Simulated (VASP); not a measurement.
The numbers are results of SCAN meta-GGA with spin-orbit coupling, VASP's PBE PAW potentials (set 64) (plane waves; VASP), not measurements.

Input for VASP

**INCAR**
```
ALGO=Normal
EDIFF=1E-6
ENCUT=520
GGA_COMPAT=.FALSE.
ISMEAR=0
LASPH=.TRUE.
LCHARG=.FALSE.
LMAXMIX=4
LMIXTAU=.TRUE.
LREAL=.FALSE.
LSORBIT=.TRUE.
LWAVE=.FALSE.
MAGMOM=12*0
METAGGA=SCAN
NELM=100
PREC=Accurate
SIGMA=0.05
SYSTEM=NbN
```

KPOINTS_OPT:
```
k-points along high-symmetry lines
5
Line-mode
Reciprocal
  0.000000   0.000000   0.000000 ! GAMMA
  0.500000   0.000000   0.000000 ! M

  0.500000   0.000000   0.000000 ! M
  0.333333   0.333333   0.000000 ! K

  0.333333   0.333333   0.000000 ! K
  0.000000   0.000000   0.000000 ! GAMMA

  0.000000   0.000000   0.000000 ! GAMMA
  0.000000   0.000000   0.500000 ! A

  0.000000   0.000000   0.500000 ! A
  0.500000   0.000000   0.500000 ! L

  0.500000   0.000000   0.500000 ! L
  0.333333   0.333333   0.500000 ! H

  0.333333   0.333333   0.500000 ! H
  0.000000   0.000000   0.500000 ! A

  0.500000   0.000000   0.500000 ! L
  0.500000   0.000000   0.000000 ! M

  0.333333   0.333333   0.500000 ! H
  0.333333   0.333333   0.000000 ! K
```

File POSCAR:
```
NbN
1.0
  2.9640474903   0.0000000000   0.0000000000
 -1.4820237452   2.5669400528   0.0000000000
  0.0000000000   0.0000000000   5.5712363566
N Nb
2 2
direct
  0.0000000000   0.0000000000   0.0000000000
  0.0000000000   0.0000000000   0.5000000000
  0.3333330000   0.6666670000   0.2500000000
  0.6666670000   0.3333330000   0.7500000000
```

File KPOINTS:
```
Automatic
0
G
11 11 5
```

POTCAR, in this order: N Nb_sv (PBE.64 set). Program: vasp_ncl.

Task: Predict the energy per atom (σ→0), band gap (over mesh and band path).

Result: 
```json
{
 "energy per atom (σ→0)": "-22.637 eV/atom",
 "band gap (over mesh and band path)": "none (metal, semimetal or under 0.01 eV)"
}
```

File OSZICAR:
```
...
DAV:  18    -0.905471815550E+02    0.38303E-05   -0.39350E-05  5216   0.807E-02    0.102E-02
DAV:  19    -0.905471821455E+02   -0.59046E-06   -0.14139E-05  5160   0.407E-02    0.503E-03
DAV:  20    -0.905471750015E+02    0.71440E-05   -0.15227E-06  4352   0.129E-02    0.490E-03
DAV:  21    -0.905471775958E+02   -0.25943E-05   -0.11033E-06  3876   0.127E-02    0.139E-03
DAV:  22    -0.905471787802E+02   -0.11845E-05   -0.62689E-07  3412   0.999E-03    0.719E-04
DAV:  23    -0.905471782075E+02    0.57274E-06   -0.16840E-07  3184   0.573E-03
   1 F= -.90547178E+02 E0= -.90546150E+02  d E =-.205699E-02  mag=     0.0000    -0.0000     0.0000
       N       E                     dE             ncg
```

The structure comes from a measured NbN entry (P6_3/mmc) of the Crystallography Open Database, whose conditions weren't checked. It was relaxed first.
